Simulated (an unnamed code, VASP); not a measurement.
# Si (Si strained to the junction's net): VASP beside the unnamed code, part 2 of 2

Wanted: the spread between two codes on one cell, functional and k mesh. Of the first pair: The structure shown is the start of the unnamed-code relaxation below; VASP solves that cell, so the two are compared at the walk's first step.

VASP 6.6.1 and the unnamed code.

So far: The starting structure; the unnamed code: relaxation, PBE with D3(BJ); VASP: single point, PBE with D3(BJ), start cell, pair 1.

## Step 3: VASP: single point, PBE with D3(BJ), start cell, pair 1 (continued)

Level of this step: PBE with D3(BJ); plane waves and PAW (Si) (VASP).

Numbers of over 12 decimals in the logs are rounded to 6 here.

OUTCAR, selected parts (step 3):

```text
ion  position               nearest neighbor table
   1  0.000  0.000  0.000-   6 2.35   6 2.35   6 2.35   2 2.38
   2  0.000  0.000  0.250-   3 2.35   3 2.35   3 2.35   1 2.38
   3  0.333  0.667  0.333-   2 2.35   2 2.35   2 2.35   4 2.38
   4  0.333  0.667  0.583-   5 2.35   5 2.35   5 2.35   3 2.38
   5  0.667  0.333  0.667-   4 2.35   4 2.35   4 2.35   6 2.38
   6  0.667  0.333  0.917-   1 2.35   1 2.35   1 2.35   5 2.38

  LATTYP: Found a hexagonal cell.
 ALAT       =     3.8300000000
 C/A-ratio  =     2.4906678851

 Subroutine GETGRP returns: Found 12 space group operations
 (whereof  6 operations were pure point group operations)

The static configuration has the point symmetry C_3v.
 The point group associated with its full space group is D_3d.

 Found     50 irreducible k-points:

   k-points           NKPTS =     50   k-points in BZ     NKDIM =     50   number of bands    NBANDS=     18

   dimension x,y,z NGX =    28 NGY =   28 NGZ =   64
   dimension x,y,z NGXF=    56 NGYF=   56 NGZF=  128

   ENCUT  =  400.0 eV  29.40 Ry    5.42 a.u.   6.25  6.25 15.56*2*pi/ulx,y,z

   NELECT =      24.0000    total number of electrons

 k-points in reciprocal lattice and weights: Automatic mesh
   0.00000000  0.00000000  0.00000000       0.002
   0.08333333  0.00000000  0.00000000       0.014
   0.16666667  0.00000000  0.00000000       0.014
   0.25000000  0.00000000  0.00000000       0.014
   0.33333333 -0.00000000  0.00000000       0.014
   0.41666667  0.00000000  0.00000000       0.014
   0.50000000  0.00000000  0.00000000       0.007
   0.08333333  0.08333333  0.00000000       0.014
   0.16666667  0.08333333  0.00000000       0.028
[...]
-0.25000000 -0.41666667  0.33333333       0.028
   0.33333333  0.33333333  0.33333333       0.009

 average (electrostatic) potential at core
       1 -83.3474       2 -83.3474       3 -83.3474       4 -83.3474       5 -83.3474
       6 -83.3474

 E-fermi :   6.0437

 k-point     1 :       0.0000    0.0000    0.0000
  band No.  band energies     occupation
    ...
      8       4.8165      1.99999
      9       4.8165      1.99999
     10       5.7086      1.93225
     11       5.7508      1.89850
     12       5.7508      1.89850
     13       7.6178      0.00000
     14       7.6178      0.00000
     15       8.0926      0.00000
     16       8.3835      0.00000
     17       8.3835      0.00000
    ...

 k-point     2 :       0.0833    0.0000    0.0000
  band No.  band energies     occupation
    ...
      8       4.4631      2.00000
      9       4.9064      1.99998
     10       5.0297      1.99992
     11       5.5353      1.98768
     12       5.6109      1.97394
     13       8.0737      0.00000
     14       8.1276      0.00000
     15       8.1774      0.00000
     16       8.3948      0.00000
     17       8.6777      0.00000
    ...

 k-point     3 :       0.1667    0.0000    0.0000
  band No.  band energies     occupation
    ...
      8       3.6999      2.00000
      9       4.0072      2.00000
     10       4.7302      2.00000
     11       5.0926      1.99985
     12       5.3139      1.99865
     13       7.8110      0.00000
     14       8.2597      0.00000
     15       8.4037      0.00000
     16       8.4743      0.00000
     17       9.3024      0.00000
    ...

 Edisp (eV)   -1.86880

  Total      -0.12179    -0.12179    -2.67163     0.00000     0.00000     0.00000
  in kB      -1.61017    -1.61017   -35.32185     0.00000     0.00000     0.00000
  external pressure =      -12.85 kB  Pullay stress =        0.00 kB

  energy-cutoff  :      400.00
  volume of cell :      121.18
      direct lattice vectors                 reciprocal lattice vectors
     3.830000000  0.000000000  0.000000000     0.261096606  0.150744209  0.000000000
    -1.915000000  3.316877000  0.000000000     0.000000000  0.301488418  0.000000000
     0.000000000  0.000000000  9.539258000     0.000000000  0.000000000  0.104829956

 POSITION                                       TOTAL-FORCE (eV/Angst)
 -----------------------------------------------------------------------------------
     -0.00000      0.00000      0.00000         0.000000      0.000000      0.172756
     -0.00000      0.00000      2.38481        -0.000000     -0.000000     -0.172756
      0.00000      2.21125      3.17975         0.000000      0.000000      0.172756
      0.00000      2.21125      5.56457        -0.000000     -0.000000     -0.172756
      1.91500      1.10563      6.35951         0.000000      0.000000      0.172756
      1.91500      1.10563      8.74432        -0.000000     -0.000000     -0.172756
 -----------------------------------------------------------------------------------
    total drift:                                0.000000     -0.000091     -0.000060

  FREE ENERGIE OF THE ION-ELECTRON SYSTEM (eV)
  ---------------------------------------------------
  free  energy   TOTEN  =       -34.3985803521 eV

  energy  without entropy=      -34.3961286131  energy(sigma->0) =      -34.39735448

 total charge
# of ion       s       p       d       tot
------------------------------------------
    1        0.751   0.936   0.000   1.687
    2        0.751   0.936   0.000   1.687
    3        0.751   0.936   0.000   1.687
    4        0.751   0.936   0.000   1.687
    5        0.751   0.936   0.000   1.687
    6        0.751   0.936   0.000   1.687
--------------------------------------------------
tot          4.507   5.616   0.000  10.123

[... 3 further parts left out ...]
```

The run ends at a pressure of -1.28 GPa, with forces up to 0.17 eV/Å.

## Step 4: Differences

Known differences besides the potentials themselves: the cutoff is 420 eV in the unnamed code and 400 eV in VASP. Total energies have different zeros and are not compared.

Forces (eV/Å; atoms numbered as in POSCAR):

```
atom       unnamed x, y, z          VASP x, y, z
 Si1   0.000, 0.000, 0.174   0.000, 0.000, 0.173
 Si2  0.000, 0.000, -0.174  0.000, 0.000, -0.173
 Si3   0.000, 0.000, 0.174   0.000, 0.000, 0.173
 Si4  0.000, 0.000, -0.174  0.000, 0.000, -0.173
 Si5   0.000, 0.000, 0.174   0.000, 0.000, 0.173
 Si6  0.000, 0.000, -0.174  0.000, 0.000, -0.173
```

The forces differ by 0.7 meV/Å r.m.s., which is 0.7 % of the r.m.s. force of 0.100 eV/Å (both taken over all components).

## Step 5: unnamed code: relaxation, PBE with D3(BJ)

This run makes the geometry at which the two programs are then compared. The cell compared in this pair holds 119.30 Å³, against 121.18 Å³ for the pair before.

The structure compared here is the end of the unnamed-code relaxation.

This is the run of step 2 again, met here at its other cell.

## Step 6: VASP: single point, PBE with D3(BJ), cell relaxed in part, pair 2

The same cell, functional, mesh and smearing now go to VASP, with its own data sets.

The input, INCAR:

```
SYSTEM = Si
PREC = Accurate
ENCUT = 500
EDIFF = 1E-06
NELM = 120
ISMEAR = -1
SIGMA = 0.1
LREAL = .FALSE.
ALGO = Normal
GGA = PE
IVDW = 12
NBANDS = 18
LORBIT = 11
LWAVE = .FALSE.
LCHARG = .FALSE.
ISIF = 2
LASPH = .TRUE.
GGA_COMPAT = .FALSE.
EFERMI = MIDGAP
KPAR = 2
```

The input, POSCAR:

```
Si
1.0
    3.8300000000      0.0000000000      0.0000000000
   -1.9150000000      3.3168772965      0.0000000000
    0.0000000000      0.0000000000      9.3912357976
Si
6
Direct
    1.0000000000      1.0000000000      0.0000476528
    1.0000000000      1.0000000000      0.2499523472
    0.3333333333      0.6666666667      0.3333809861
    0.3333333333      0.6666666667      0.5832856806
    0.6666666667      0.3333333333      0.6667143194
    0.6666666667      0.3333333333      0.9166190139
```

The input, KPOINTS:

```
Automatic mesh
0
Gamma
12 12 3
0 0 0
```

Potentials, in the order of the species: Si (PBE family, release 64).

On the command line:

```sh
$ mpirun -np 2 vasp_std
```

The log of the run:

```text
[... set-up lines as in an earlier step ...]
 entering main loop
       N       E                     dE             d eps       ncg     rms          rms(c)
DAV:   1     0.490672884537E+02    0.49067E+02   -0.90957E+03  1800   0.104E+03
DAV:   2    -0.296326859532E+02   -0.78700E+02   -0.76166E+02  2310   0.150E+02
DAV:   3    -0.330305646268E+02   -0.33979E+01   -0.33748E+01  2396   0.300E+01
DAV:   4    -0.330742165129E+02   -0.43652E-01   -0.43558E-01  2478   0.396E+00
[...]
DAV:  10    -0.325230142344E+02   -0.15620E-03   -0.27145E-04  2032   0.904E-02    0.359E-02
DAV:  11    -0.325230128670E+02    0.13674E-05   -0.47054E-06  2488   0.125E-02    0.259E-03
DAV:  12    -0.325230135530E+02   -0.68601E-06   -0.85749E-07  1638   0.592E-03
   1 F= -.34420829E+02 E0= -.34419514E+02  d E =-.262995E-02
```

Parts of OUTCAR (step 6):

```text
 Edisp (eV)   -1.89782

  Total       0.09725     0.09725    -0.03373    -0.00000     0.00000    -0.00000
  in kB       1.30598     1.30598    -0.45296    -0.00000     0.00000    -0.00000
  external pressure =        0.72 kB  Pullay stress =        0.00 kB

 POSITION                                       TOTAL-FORCE (eV/Angst)
 -----------------------------------------------------------------------------------
      0.00000      0.00000      0.00045         0.000000      0.000000     -0.000274
      0.00000      0.00000      2.34736        -0.000000     -0.000000      0.000274
     -0.00000      2.21125      3.13086         0.000000      0.000000     -0.000274
     -0.00000      2.21125      5.47777         0.000000     -0.000000      0.000274
      1.91500      1.10563      6.26127        -0.000000      0.000000     -0.000274
      1.91500      1.10563      8.60819        -0.000000     -0.000000      0.000274
 -----------------------------------------------------------------------------------
    total drift:                                0.000000     -0.000000      0.000000

  FREE ENERGIE OF THE ION-ELECTRON SYSTEM (eV)
  ---------------------------------------------------
  free  energy   TOTEN  =       -34.4208293470 eV

  energy  without entropy=      -34.4181993956  energy(sigma->0) =      -34.41951437

[... 1 part as in an earlier step ...]

[... 2 further parts left out ...]
[key lines of the parts left out:]
E-fermi :   6.1903
```

The run ends at a pressure of 0.07 GPa, with forces up to 2.7e-4 eV/Å.

## Step 7: Differences

What differs besides the data sets and the points named for the pairs above, as far as they apply: the cutoff is 420 eV in the unnamed code and 500 eV in VASP; the unnamed code's pressure holds a Pulay correction, VASP's none. Total energies have different zeros and are not compared.

Compared:

```
              quantity  unnamed  VASP  difference
        pressure (GPa)    0.16   0.07       +0.08
gap on the k mesh (eV)   0.687  0.689      -0.002
```

A gap on the mesh is an upper bound, since the band edges may lie between its points.

## Step 8: Outcome

```yaml
r_m_s_force_difference_single_point_pbe_with_d3_bj_start_cell_pair_1: 0.66 meV/Å
difference_in_gap_on_the_k_mesh_single_point_pbe_with_d3_bj_cell_relaxed_in_part_pair_2: -0.0019 eV
```

The r.m.s. force difference is 0.66 meV/Å (single point, PBE with D3(BJ), start cell, pair 1), within the 12 meV/Å picked in this series as the mark of a large difference. How closely two codes agree says nothing of how well the functional describes the real material.

[Lines on the potential files, build, host, timing and source positions are cut from VASP's logs without a mark.]

[Logs are printed without paths, hosts, clocks, repeated set-up lines and the standing remarks that a program may print on its own settings, such as how far it seeks lower states.]

[Hosts, paths, dates, database ids (printed as entryN), source tags and the programs' standing remarks are cut or masked in the printed files.]

[VASP runs that did not converge can be left out without a line of their own.]
